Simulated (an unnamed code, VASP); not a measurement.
## CsPbCl3: VASP beside the unnamed code

Aim: how closely do two programs agree when they are given the same cell, functional and k mesh? The cell is generated by rule, not measured, and may not be a known phase. The cell is taken from a series of runs on this material, whose earlier steps may have relaxed, scaled, displaced or heated it; both programs get it as it stands.

Calculated with the unnamed code; plane waves, with VASP 6.6.1 beside it; PBEsol.

The structure was built from a prototype and need not be the compound's stable phase.

## (1) The structure

Symmetry: C2/m, No. 12, monoclinic system. The conventional cell has a = 10.996 Å, b = 10.996 Å, c = 7.914 Å, α = 90.00°, β = 134.00°, γ = 90.00°. Nearest to Cs lie 12 Cl at 3.46 to 4.48 Å. Nearest to Pb lie 6 Cl at 2.84 to 2.85 Å. Cl has 2 Pb at 2.84 Å and 4 Cs at 3.51 to 4.47 Å nearest. Cl has 2 Pb at 2.85 Å and 4 Cs at 3.65 to 4.12 Å nearest. Cl has 2 Pb at 2.84 Å and 4 Cs at 3.46 to 4.48 Å nearest. Farther neighbours and most contacts between anions are not listed.

Structure file:

```cif
data_structure
_symmetry_space_group_name_H-M 'C2/m'
_symmetry_Int_Tables_number 12
_cell_length_a 10.9956
_cell_length_b 10.9956
_cell_length_c 7.9137
_cell_angle_alpha 90.000
_cell_angle_beta 134.004
_cell_angle_gamma 90.000
_cell_volume 688.20
loop_
_atom_site_label
_atom_site_type_symbol
_atom_site_symmetry_multiplicity
_atom_site_Wyckoff_symbol
_atom_site_fract_x
_atom_site_fract_y
_atom_site_fract_z
_atom_site_occupancy
Cs1 Cs 4 i 0.23959 0.50000 0.50000 1
Pb1 Pb 4 e 0.75000 0.75000 0.00000 1
Cl1 Cl 4 g 0.00000 0.81375 0.00000 1
Cl2 Cl 4 h 0.00000 0.72999 0.50000 1
Cl3 Cl 4 i 0.19896 0.50000 0.02542 1
```

## (2) the unnamed code: relaxation of cell and atoms, PBEsol

The unnamed code runs on its PAW soft_1 files.

The relaxed volume is the usual yardstick between codes: in a stiff, nearly cubic crystal its relative difference is about their pressure difference at one cell divided by the bulk modulus.

input.yaml reads:

```yaml
crystal:
  lattice:
    - [-3.8875140237, 3.8875140237, 5.6922219697]
    - [3.8875140237, -3.8875140237, 5.6922219697]
    - [3.8875140237, 3.8875140237, -5.6922219697]
  atoms:
    - { symbol: Cs, position: [0.7604084933, 0.2395915067, 0.5] }
    - { symbol: Cs, position: [0.2395915067, 0.7604084933, 0.5] }
    - { symbol: Pb, position: [0.0, 0.0, 0.0] }
    - { symbol: Pb, position: [0.5, 0.5, 0.0] }
    - { symbol: Cl, position: [0.8137468842, 0.3137468842, 0.1274937683] }
    - { symbol: Cl, position: [0.1862531158, 0.6862531158, 0.8725062316] }
    - { symbol: Cl, position: [0.229991906, 0.229991906, -0.040016188] }
    - { symbol: Cl, position: [0.770008094, 0.770008094, 0.040016188] }
    - { symbol: Cl, position: [0.3264582062, 0.1989644378, 0.5] }
    - { symbol: Cl, position: [0.6735417938, 0.8010355622, 0.5] }
kpoints:
  mp_grid: { grid: [6, 6, 6] }
hamiltonian:
  xc: pbesol
  pseudopotentials: { kind: paw, paw: { folder: soft_1 }, xc_functional: pbe }
scf:
  occupations: { method: fixed }
output:
  forces: true
  stress: true
  eigenvalues: true
relax:
  adjacent_minimum: "off"
  f_tol: 0.002
  max_steps: 120
  cell: { stress_tol: 0.03 }
```

The run is started by

```bash
$ dft run input.yaml --threads 4 --pin off --max-ram 16384MiB --backend cpu --events-out ev --progress --plain --runs-dir out
```

Numbers of over 12 decimals in the logs are rounded to 6 here.

The program printed:

```text
Engine: dft, aarch64-unknown-linux-gnu
Pseudopotentials: kind: paw
Pseudopotential: Cs, paw, valence charge 9, recommended cutoff 420 eV (normal), soft_1/Cs.paw
Pseudopotential: Pb, paw, valence charge 14, recommended cutoff 420 eV (normal), soft_1/Pb.paw
Pseudopotential: Cl, paw, valence charge 7, recommended cutoff 420 eV (normal), soft_1/Cl.paw
Functional definition: PBEsol
  exchange = pbesol_x
  correlation = pbesol_c
Crystal: 10 atoms, lattice volume = 344.101 Å³
Basis set: ecut = 420 eV, 6695 PW (Γ), exchange–correlation on 108×108×108 points (8 copies of the dense FFT grid, shifted against one another)
Bands: 54, of which v1, the nominal top of the filled ones, is band 44 counted from 1 (43 counted from 0)
Symmetry: 4 space group operations
Space group: C2/m (ITA 12), of the structure as read, at distance tolerance 7.0e-5 Å
k-points: 68 of 216
Non-local potential: Cs, projectors of the file, l = 0: 3, l = 1: 2, l = 2: 2, l = 3: 2
Non-local potential: Pb, projectors of the file, l = 0: 2, l = 1: 2, l = 2: 2, l = 3: 1
Non-local potential: Cl, projectors of the file, l = 0: 2, l = 1: 2, l = 2: 1
PAW form: soft (Blöchl's): semilocal exchange-correlation on the pseudo side does not see the compensation charge
PAW frozen core: Cs, regenerated for the run's functional, and the local potential with it (the file was generated under x = pbe(κ = 0.804, μ = 0.219515), c = pbe(β = 0.066725))
PAW frozen core: Pb, regenerated for the run's functional, and the local potential with it (the file was generated under x = pbe(κ = 0.804, μ = 0.219515), c = pbe(β = 0.066725))
PAW frozen core: Cl, regenerated for the run's functional, and the local potential with it (the file was generated under x = pbe(κ = 0.804, μ = 0.219515), c = pbe(β = 0.066725))
PAW one-centre angular grid: Cs, 194 points (default); XC on 64 Gauss nodes
PAW one-centre angular grid: Pb, 590 points (default); XC on 64 Gauss nodes
PAW one-centre angular grid: Cl, 110 points (default); XC on 64 Gauss nodes
Initial density: superposition of atomic densities (chi_scale 0.1, normalization cell, long waves kept (reshape's long-wave potential 0.00 eV rms))
Initial wavefunctions: pseudopotential atomic-orbital guess
Functional: x = pbesol(κ = 0.804, μ = 0.123457), c = pbesol(β = 0.046)
SCF iter   1: F=—  HF=-41068.637712 eV  |F-HF|=—  |Δ(HF+E_count)|=         —  Δρ=2.52e-2  dr2=5.29e0  ethr=3.10e-3  ⟨swp⟩=6.0  Hψ=13835  notcnv=0  defer=466
preconditioner: auto → Resta (q_TF=auto, 2.174 Å⁻¹)  ε∞=3.1  [insulator: Δε(μ)=1.866 eV  Ē_g=12.790 eV  n_scr=58 (ndim 8)  ℏωp=18.3 eV  f_vac=0.012  ε∞_Penn≈3.1]
SCF iter   2: F=—  HF=-41066.880346 eV  |F-HF|=—  |Δ(HF+E_count)|=    1.76e0  Δρ=1.16e-2  dr2=1.60e0  ethr=3.10e-3  ⟨swp⟩=3.5  Hψ=6897  notcnv=0  defer=478
SCF iter   3: F=—  HF=-41066.137450 eV  |F-HF|=—  |Δ(HF+E_count)|=   7.43e-1  Δρ=3.45e-3  dr2=9.92e-2  ethr=1.82e-3  ⟨swp⟩=4.1  Hψ=7115  notcnv=0  defer=522
SCF iter   4: F=—  HF=-41066.108556 eV  |F-HF|=—  |Δ(HF+E_count)|=   2.89e-2  Δρ=1.22e-3  dr2=6.98e-3  ethr=1.13e-4  ⟨swp⟩=3.5  Hψ=6622  notcnv=0  defer=526
SCF iter   5: F=—  HF=-41066.111046 eV  |F-HF|=—  |Δ(HF+E_count)|=   2.49e-3  Δρ=2.13e-4  dr2=1.79e-4  ethr=7.94e-6  ⟨swp⟩=3.7  Hψ=5428  notcnv=0  defer=544
SCF iter   6: F=—  HF=-41066.111286 eV  |F-HF|=—  |Δ(HF+E_count)|=   2.40e-4  Δρ=3.73e-5  dr2=5.73e-6  ethr=2.04e-7  ⟨swp⟩=2.0  Hψ=6349  notcnv=0  defer=543
SCF iter   7: F=—  HF=-41066.111218 eV  |F-HF|=—  |Δ(HF+E_count)|=   6.75e-5  Δρ=1.37e-5  dr2=9.92e-7  ethr=6.51e-9  ⟨swp⟩=2.8  Hψ=6905  notcnv=0  defer=512
SCF iter   8: F=-41066.111219 eV  HF=-41066.111219 eV  |F-HF|=3.83e-8  |Δ(HF+E_count)|=   2.47e-7  Δρ=3.38e-6  dr2=6.46e-8  ethr=1.14e-10  ⟨swp⟩=18.5  Hψ=28198  notcnv=0
SCF 1 converged in 8 iterations: F = -41066.111219 eV  dr2 = 6.46e-8
  greatest PAW one-centre occupation: 0.982 electrons in one spin orbital (limit 2), on the Pb atom at site 2 (counted from 0), in its partial waves of l = 2
relax step   1: F+E_penalty+E_count = -41066.11121875 eV  Δ(F+E_penalty+E_count) = +0.000e0 eV  max|allowed force component| = 7.257e-3 eV/Å  Δτ_max = 0.0000 Å  P = -0.005 GPa  Ω = 344.101 Å³  (8 SCF iters, dr2 threshold 1.00e-7 eV, accepted)
[...]
relax step   7: F+E_penalty+E_count = -41066.11252275 eV  Δ(F+E_penalty+E_count) = -2.515e-6 eV  max|allowed force component| = 1.564e-4 eV/Å  Δτ_max = 0.0023 Å  P = -0.000 GPa  Ω = 344.733 Å³  energy of the carried Pulay correction = -3.080e-5 eV  (7 SCF iters, accepted)
[...]
relax step   8: F+E_penalty+E_count = -41066.11255318 eV  Δ(F+E_penalty+E_count) = -3.042e-5 eV  max|allowed force component| = 1.527e-4 eV/Å  Δτ_max = 0.0000 Å  P = -0.000 GPa  Ω = 344.733 Å³  stress off target by 1.32e-3 GPa  SCF on the basis re-selected at this cell (its energy is not comparable with the rows above)  (5 SCF iters)
basis re-selected at this cell: Δ(F+E_penalty+E_count) = -3.042e-5 eV, ΔP = +0.000 GPa vs the last step (what re-selecting the basis moved, of the pressure what is left beyond the Pulay correction that the steps carried, after the strain that the cell walked since its last selection, with what the two solves' SCF thresholds leave and, on support functions, any second-order correction that the steps lacked; it is no m [...]
SCF converged after 5 iterations
Free energy (F): -41066.112553 eV
Harris-Foulkes:  -41066.112553 eV  (|F-HF|=0.00e0)
Internal energy: -41066.112553 eV  (E = F + TS)
E sigma→0 (E₀):  -41066.112553 eV
Fermi energy:    3.768775 eV
--- Per-component energies (eV) ---
  E_band       = -459.373761
  E_kinetic    = 1785.675873
  E_local      = -5046.790118  (includes V_loc(G=0)·N_el)
  E_nonlocal   = 851.961342
  E_hartree    = 1881.860192
  E_xc         = -1405.462675
  E_vxc        = -1249.868701  (∫ρ·V_xc dr)
  E_paw        = -34282.588745  (= ΣΔE_a)
  E_vpaw       = -564.073170  (= ΣTr[D̂ρ^β])
  E_aug_tail   = 0.000643  (compensation charges beyond the density's cutoff)
  E_ewald      = -4851.652327
  E_core_change = 0.883262  (= ΣΔE_core)
  E_smearing   = -0.000000  (= −TS)
  E_closure    = 0.000000  (closes the sum)
  Σ components = -41066.112553   (vs F -41066.112553, Δ=0.00e0)
--- Forces (eV/Å), atoms counted from 1 ---
  atom   1  Cs    -0.00010141     0.00010141     0.00013883
  atom   2  Cs     0.00010141    -0.00010141    -0.00013883
  atom   3  Pb    -0.00000000    -0.00000000     0.00000000
  atom   4  Pb     0.00000000     0.00000000     0.00000000
  atom   5  Cl    -0.00007446    -0.00007446     0.00000000
  atom   6  Cl     0.00007446     0.00007446     0.00000000
  atom   7  Cl    -0.00014537    -0.00014537     0.00000000
  atom   8  Cl     0.00014537     0.00014537     0.00000000
  atom   9  Cl    -0.00006805     0.00006805    -0.00015267
  atom  10  Cl     0.00006805    -0.00006805     0.00015267
  max |Σ_I F_I| component: 0.00e0 eV/Å
--- Stress (GPa, compression-positive) ---
       -0.000142      -0.000216       0.000656
       -0.000216      -0.000142      -0.000656
        0.000656      -0.000656      -0.000709
  P = ⅓ Tr σ = -0.0003 GPa (-0.003 kbar)
--- Band table (eV; the first three rows and the last of 68) ---
  k-point 0: bands = [... 40 lower, 1.7985, 1.8423, 1.8834, 3.7688, 5.9028, 6.1138, 6.1286, 7.6937, ... 6 higher]
  k-point 1: bands = [... 40 lower, 1.7543, 1.8549, 1.9429, 3.4445, 6.0159, 6.1946, 6.8338, 7.9574, ... 6 higher]
  k-point 2: bands = [... 40 lower, 1.6734, 1.8727, 2.0002, 3.1255, 6.2418, 6.3875, 7.5216, 8.0187, ... 6 higher]
  k-point 67: bands = [... 40 lower, 1.6936, 1.8051, 2.4465, 3.0673, 6.5012, 6.5137, 6.8226, 8.7687, ... 6 higher]
--- Relaxed structure (7 steps of the walk, 6 accepted, 1 SCFs on fresh bases) ---
  F+E_penalty+E_count = -41066.11255318 eV   max|allowed force component| = 1.527e-4 eV/Å   (the final SCF, on the basis selected at the relaxed cell)
  cell:  # Å, volume = 344.7334 Å³
    - [-3.915282, 3.915282, 5.684498]
    - [3.891441, -3.891441, 5.651934]
    - [3.907230, 3.883389, -5.668216]
  atoms:
    - { symbol: Cs, position: [0.760532, 0.239613, 0.5] }
    - { symbol: Cs, position: [0.239468, 0.760387, 0.5] }
    - { symbol: Pb, position: [0, 0, 1.02688941276792e-18] }
    - { symbol: Pb, position: [0.5, 0.500000, 1.3010426069826053e-18] }
    - { symbol: Cl, position: [0.810900, 0.310900, 0.121800] }
    - { symbol: Cl, position: [0.189100, 0.689100, 0.878200] }
    - { symbol: Cl, position: [0.227963, 0.227963, -0.044074] }
    - { symbol: Cl, position: [0.772037, 0.772037, 0.044074] }
    - { symbol: Cl, position: [0.326076, 0.204560, 0.5] }
    - { symbol: Cl, position: [0.673924, 0.795440, 0.5] }
```

The job ended after 3.1 min (4 threads of Arm Neoverse V1, shared host; peak memory 1.4 GiB).

In the SCF lines HF is the Harris–Foulkes energy and dr2 the Hartree energy of the density residual, in eV; the loop may stop once dr2 is under the threshold and the program's other checks hold. Hψ counts applications of the Hamiltonian.

(Continued in part 2 of 2.)

[Lines on the potential files, build, host, timing and source positions are cut from VASP's logs without a mark.]

[Logs are printed without paths, hosts, clocks, repeated set-up lines and the standing remarks that a program may print on its own settings, such as how far it seeks lower states.]

[Hosts, paths, dates, database ids (printed as entryN), source tags and the programs' standing remarks are cut or masked in the printed files.]

[VASP runs that did not converge can be left out without a line of their own.]
